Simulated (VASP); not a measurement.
EuMo: relaxation of cell and atoms with PBE

Crystal: EuMo.

```
Eu Mo
1.0
     3.53145    0.00000    0.00000
     0.00000    3.53145    0.00000
     0.00000    0.00000    3.53145
Eu Mo
1 1
Direct
  0.50000 0.50000 0.50000
  0.00000 0.00000 0.00000
```

The cell was built by a generator and needn't be a form met in nature.

```
Program                : VASP 6.6.1
Task                   : relaxation of cell and atoms
Functional             : PBE
Potentials or basis    : VASP PAW PBE potentials, release 64 (Eu, Mo_sv)
Cutoff                 : 600 eV
k mesh                 : 8 × 8 × 8
Occupations            : methfessel-paxton, width 0.1 eV
Spin                   : collinear spin, ferromagnetic start
Starting moments       : [7.0, 1.0] μB
Further INCAR settings : ALGO = Normal; EDIFF = 1e-06; IBRION = 2; EDIFFG = -0.01; NSW = 40; ISIF = 3
```

```json
{"Relaxed volume": "22.25 Å³/atom", "Relaxed cell": "a = 3.544 Å, b = 3.544 Å, c = 3.544 Å, α = 90.00°, β = 90.00°, γ = 90.00°", "Space group after relaxing (to 0.05 Å)": "Pm-3m (No. 221)", "Energy gained by relaxing": "0.3 meV/atom", "Ionic steps": "4", "Pressure after relaxing": "-0.1 GPa", "Band gap on the k mesh": "none (metal or under the smearing width)", "Net moment": "5.07 μB per cell", "Site moments": "Eu +6.28; Mo -1.33 μB", "Valence electrons inside the program's atomic spheres": "Eu 14.84; Mo 12.36"}
```

The path:
| step | energy change (eV) | largest force (eV/Å) | pressure (GPa) | volume (Å³) |
| --- | --- | --- | --- | --- |
| 1 | 0.0000 | 0.0000 | 0.40 | 44.04 |
| 2 | -0.0006 | 0.0000 | 0.17 | 44.39 |
| 3 | -0.0004 | 0.0000 | -0.22 | 44.66 |
| 4 | -0.0006 | 0.0000 | -0.07 | 44.51 |

Final structure:
```
CELL_PARAMETERS angstrom
3.54390 0.00000 0.00000
0.00000 3.54390 0.00000
0.00000 0.00000 3.54390
ATOMIC_POSITIONS crystal
Eu 0.50000 0.50000 0.50000
Mo 0.00000 0.00000 0.00000
```

Levels at points of the mesh, in eV from the Fermi level:
Spin up:
| k point | band 15 | band 16 | band 17 | band 18 | band 19 | band 20 | band 21 | band 22 |
| --- | --- | --- | --- | --- | --- | --- | --- | --- |
| (0.00, 0.00, 0.00) | -0.53 | -0.53 | -0.53 | -0.51 | 0.90 | 0.90 | 0.90 | 3.94 |
| (0.50, 0.00, 0.00) | -0.68 | -0.42 | -0.42 | 0.21 | 0.85 | 1.20 | 1.20 | 1.90 |
| (0.50, 0.50, 0.00) | -0.57 | -0.53 | -0.53 | -0.43 | -0.41 | 2.31 | 2.66 | 3.06 |
| (0.50, 0.50, 0.50) | -0.43 | -0.18 | -0.18 | -0.18 | 0.02 | 0.02 | 0.02 | 2.39 |
Spin down:
| k point | band 10 | band 11 | band 12 | band 13 | band 14 | band 15 | band 16 | band 17 |
| --- | --- | --- | --- | --- | --- | --- | --- | --- |
| (0.00, 0.00, 0.00) | -2.77 | -2.77 | -0.03 | -0.03 | -0.03 | 3.92 | 3.92 | 3.92 |
| (0.50, 0.00, 0.00) | -1.52 | -1.27 | -0.23 | -0.23 | 0.26 | 1.64 | 2.21 | 3.58 |
| (0.50, 0.50, 0.00) | -2.59 | -1.29 | -1.29 | 1.54 | 2.15 | 2.77 | 2.77 | 3.96 |
| (0.50, 0.50, 0.50) | -0.70 | -0.70 | 0.04 | 0.04 | 0.04 | 1.61 | 1.61 | 3.20 |

Run time: 11 min on 1 thread of Intel(R) Xeon(R) Platinum 8375C CPU @ 2.90GHz (Ice Lake), on a shared host, peak memory 0.26 GiB.

Caveat: spin-orbit coupling is left out, which moves the levels of the heavy elements; without U or exact exchange the f levels are misplaced, which can close gaps and shift moments and volumes. The state reached can hang on the start; a lower one may exist.
